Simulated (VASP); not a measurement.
Consider the following.

```
NbC
1.0
    0.00000     2.27970     2.27970
    2.27970     0.00000     2.27970
    2.27970     2.27970     0.00000
Nb C
1 1
Direct
  0.00000   0.00000   0.00000
  0.50000   0.50000   0.50000
```

Method: PBE GGA, VASP's PBE PAW potentials (set 64) (plane waves; VASP). Numerical set-up: EDIFF = 1E-3, 520 eV cut-off, 12×12×12 Γ-centred mesh, first-order Methfessel-Paxton smearing of 0.10 eV, potentials Nb_sv C.

### Question
Give the stress tensor in GPa (positive for a compressed cell).

### Answer

```
-14.54    0.00    0.00
  0.00  -14.54    0.00
  0.00    0.00  -14.54
```
The pressure is its mean diagonal, -14.54 GPa.

The compound is NbC in the rock salt structure. The cell was not relaxed at this level. The run is one of a series of settings (EDIFF = 1E-3 against the base run), some of them coarse on purpose. The electron count is odd and the run is not spin-polarised, which forces a metal.
